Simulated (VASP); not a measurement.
The system is HfTeSe.

```xyz
6
Lattice="3.8339 0.0000 0.0000 -1.9169 3.3202 0.0000 0.0000 0.0000 14.2110" Properties=species:S:1:pos:R:3 pbc="T T T"
Hf    0.0000    0.0000    3.4330
Hf    0.0000    0.0000   10.7780
Te    0.0000    2.2135    5.3320
Te    1.9169    1.1067    8.8790
Se    1.9169    1.1067    1.9340
Se    0.0000    2.2135   12.2770
```

The cell was built by a generator and needn't be a form met in nature.

* Program: VASP 6.6.1
* Task: relaxation of cell and atoms
* Functional: PBE
* Potentials or basis: VASP PAW PBE potentials, release 64 (Hf_pv, Te, Se)
* Cutoff: 520 eV
* k mesh: 10 × 10 × 2
* Occupations: gaussian, width 0.1 eV
* Spin: no spin polarisation

At the start: pressure 0.0 GPa; volume 30.15 Å³/atom.

**Question.** How do energy, volume and symmetry change on relaxing?

**Answer.** Over 22 steps the energy falls by 3.2 meV/atom and the volume is 31.43 Å³/atom (+4.3 %); space group P-3m1 (No. 164, to 0.05 Å).

The path:
| step | energy change (eV) | largest force (eV/Å) | pressure (GPa) | volume (Å³) |
| --- | --- | --- | --- | --- |
| 1 | 0.0000 | 0.2654 | 0.03 | 180.89 |
| 2 | -0.0116 | 0.0525 | 0.28 | 181.02 |
| 3 | -0.0119 | 0.0878 | 0.32 | 181.04 |
| 4 | -0.0133 | 0.0746 | -0.20 | 182.69 |
| 5 | -0.0135 | 0.0637 | -0.08 | 182.28 |
| 6 | -0.0142 | 0.0386 | 0.00 | 182.35 |
| 7 | -0.0142 | 0.0387 | 0.04 | 182.37 |
| 8 | -0.0142 | 0.0383 | 0.04 | 182.38 |
| 9 | -0.0145 | 0.0383 | 0.02 | 182.63 |
| 10 | -0.0153 | 0.0384 | -0.04 | 183.37 |
| 11 | -0.0163 | 0.0395 | -0.14 | 184.87 |
| 12 | -0.0163 | 0.0427 | -0.34 | 187.88 |
| 13 | -0.0166 | 0.0401 | -0.24 | 186.38 |
| 14 | -0.0168 | 0.0355 | -0.22 | 186.42 |
| 15 | -0.0172 | 0.0218 | -0.16 | 186.55 |
| 16 | -0.0177 | 0.0296 | -0.04 | 186.80 |
| 17 | -0.0178 | 0.0668 | 0.20 | 187.30 |
| 18 | -0.0179 | 0.0494 | 0.08 | 187.07 |
| 19 | -0.0182 | 0.0428 | 0.08 | 187.27 |
| 20 | -0.0188 | 0.0227 | 0.04 | 187.87 |
| 21 | -0.0189 | 0.0171 | -0.03 | 189.07 |
| 22 | -0.0190 | 0.0079 | 0.00 | 188.60 |

Final structure:
```
CELL_PARAMETERS angstrom
3.86510 0.00000 0.00000
-1.93255 3.34728 0.00000
0.00000 0.00000 14.57761
ATOMIC_POSITIONS crystal
Hf 0.00000 0.00000 0.23993
Hf 0.00000 0.00000 0.76007
Te 0.33333 0.66667 0.36754
Te 0.66667 0.33333 0.63246
Se 0.66667 0.33333 0.13838
Se 0.33333 0.66667 0.86162
```

Caveat: this functional lacks dispersion, which binds the layers, so the pressure and a relaxed spacing across them are unreliable.

Run time: the PBE cell relaxation behind this (6 atoms in its input) took 8.3 min (wall time) on 4 MPI ranks of Intel Xeon Platinum 8488C (Sapphire Rapids). The command was `mpirun -np 4 vasp_std > vasp.out`. The host was shared with other jobs, which can slow a run.
